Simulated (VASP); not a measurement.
These are revPBE GGA, VASP's PBE PAW potentials (set 64) (plane waves; VASP) values and carry that method's errors.

VASP ran on this input.

### KPOINTS
```
k-points along high-symmetry lines
15
Line-mode
Reciprocal
  0.000000   0.000000   0.000000 ! GAMMA
  0.500000  -0.500000   0.500000 ! H

  0.500000  -0.500000   0.500000 ! H
  0.000000   0.000000   0.500000 ! N

  0.000000   0.000000   0.500000 ! N
  0.000000   0.000000   0.000000 ! GAMMA

  0.000000   0.000000   0.000000 ! GAMMA
  0.250000   0.250000   0.250000 ! P

  0.250000   0.250000   0.250000 ! P
  0.500000  -0.500000   0.500000 ! H

  0.250000   0.250000   0.250000 ! P
  0.000000   0.000000   0.500000 ! N
```

INCAR:
```
# general
SYSTEM  = Mo
PREC    = Accurate
ENCUT   = 520
LREAL   = F
LASPH   = T
ICHARG  = 11

# electronic loop
EDIFF   = 1E-7
NELM    = 100
ALGO    = Normal
LMAXMIX = 4

# smearing
ISMEAR  = 0
SIGMA   = 0.05

# functional
GGA     = RE

# output
LWAVE   = F
LCHARG  = F
LORBIT  = 11
```

File POSCAR:
```
Mo
1
   -1.5877781978     1.5877781978     1.5877781978
    1.5877781978    -1.5877781978     1.5877781978
    1.5877781978     1.5877781978    -1.5877781978
Mo
1
Direct
  0.0000000000   0.0000000000   0.0000000000
```

POTCAR, in this order: Mo_sv (PBE.64 set). Program: vasp_std. Read from the step before: CHGCAR.

Output of the run:

**OSZICAR**
```
       N       E                     dE             d eps       ncg     rms          rms(c)
DAV:   1     0.919810377962E+02    0.91981E+02   -0.85352E+03  2004   0.131E+03
DAV:   2    -0.982710918150E+01   -0.10181E+03   -0.98042E+02  2157   0.339E+02
DAV:   3    -0.112139279025E+02   -0.13868E+01   -0.13729E+01  2217   0.391E+01
DAV:   4    -0.112179566529E+02   -0.40288E-02   -0.40285E-02  2134   0.251E+00
DAV:   5    -0.112179810825E+02   -0.24430E-04   -0.24430E-04  2311   0.188E-01
DAV:   6    -0.112179813994E+02   -0.31689E-06   -0.31579E-06  2206   0.194E-02
DAV:   7    -0.112179814036E+02   -0.42003E-08   -0.57024E-08  2052   0.209E-03
   1 F= -.11217981E+02 E0= -.11217853E+02  d E =-.257128E-03
```

### OUTCAR
```
 val. band max:       12.5702202494   @ k =   0.2143  -0.2143   0.2143

 cond. band min:      12.6913549745   @ k =   0.0000   0.0000   0.2143



 k-point     1 :       0.0000    0.0000    0.0000
  band No.  band energies     occupation
      1     -49.0394      2.00000
      2     -22.3587      2.00000
      3     -22.3587      2.00000
      4     -22.3587      2.00000
      5       5.1194      2.00000
      6      10.9374      2.00000
      7      10.9374      2.00000
      8      10.9374      2.00000
      9      13.8797      0.00000
     10      13.8798      0.00000
     11      27.0513      0.00000

 k-point     2 :       0.0357   -0.0357    0.0357
  band No.  band energies     occupation
      1     -49.0335      2.00000
      2     -22.3828      2.00000
      3     -22.3695      2.00000
      4     -22.3695      2.00000
      5       5.2302      2.00000
      6      10.9299      2.00000
      7      10.9299      2.00000
      8      10.9856      2.00000
      9      13.7346      0.00000
     10      13.9303      0.00000
     11      27.1692      0.00000

 k-point     3 :       0.0714   -0.0714    0.0714
  band No.  band energies     occupation
      1     -49.0162      2.00000
      2     -22.4515      2.00000
      3     -22.4013      2.00000
      4     -22.4013      2.00000
      5       5.5532      2.00000
      6      10.9160      2.00000
      7      10.9160      2.00000
      8      11.1294      2.00000
      9      13.3263      0.00000
     10      14.0767      0.00000
     11      27.4937      0.00000

 k-point     4 :       0.1071   -0.1071    0.1071
  band No.  band energies     occupation
      1     -48.9888      2.00000
      2     -22.5555      2.00000
      3     -22.4529      2.00000
      4     -22.4529      2.00000
      5       6.0605      2.00000
      6      10.9185      2.00000
      7      10.9185      2.00000
      8      11.3658      2.00000
      9      12.7216      0.00974
     10      14.3034      0.00000
...
```

The density is held fixed in this step, so its total energy and stress have no physical meaning.

The compound is Mo in the bcc structure. It was relaxed first. It is a metal: bands cross the Fermi level, and the apparent gap between "val. band max" and "cond. band min" comes only from the discrete k-points along the path.
